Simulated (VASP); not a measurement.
Here is the system:

```
CELL_PARAMETERS angstrom
      3.67105     0.00000     0.00000
      0.00000     4.80129     0.00000
      0.00000     0.00000     6.96649
ATOMIC_POSITIONS crystal
  Co 0.25000 0.53780 0.78070
  Co 0.25000 0.03780 0.71930
  Co 0.75000 0.46220 0.21930
  Co 0.75000 0.96220 0.28070
  Co 0.25000 0.17396 0.06497
  Co 0.25000 0.67396 0.43503
  Co 0.75000 0.82604 0.93503
  Co 0.75000 0.32604 0.56497
  Si 0.25000 0.70001 0.10506
  Si 0.25000 0.20001 0.39494
  Si 0.75000 0.29999 0.89494
  Si 0.75000 0.79999 0.60506
```
The run started spin-polarised.

Calculation: PBEsol GGA, VASP's PBE PAW potentials (set 64) (plane waves; VASP). Numerical set-up: 400 eV cut-off, 9×7×5 Γ-centred mesh, tetrahedra with Blöchl corrections, potentials Co Si.

The cores are frozen, which limits the accuracy of field gradients.

### Question
Give the principal components of the electric field gradient (V/Å²) and the asymmetry η at each nucleus.

### Answer

| atom | Vxx | Vyy | Vzz | η |
|---|---|---|---|---|
| Co1 | -8.6 | -1.7 | 10.4 | 0.66 |
| Co2 | -8.6 | -1.7 | 10.4 | 0.66 |
| Co3 | -8.6 | -1.7 | 10.4 | 0.66 |
| Co4 | -8.6 | -1.7 | 10.4 | 0.66 |
| Co5 | -12.0 | -7.2 | 19.2 | 0.25 |
| Co6 | -12.0 | -7.2 | 19.2 | 0.25 |
| Co7 | -12.0 | -7.2 | 19.2 | 0.25 |
| Co8 | -12.0 | -7.2 | 19.2 | 0.25 |
| Si9 | -18.0 | -12.7 | 30.8 | 0.17 |
| Si10 | -18.0 | -12.7 | 30.8 | 0.17 |
| Si11 | -18.0 | -12.7 | 30.8 | 0.17 |
| Si12 | -18.0 | -12.7 | 30.8 | 0.17 |

The compound is Co2Si in the sg62 structure. It was relaxed first, which changed the volume by -6 %.
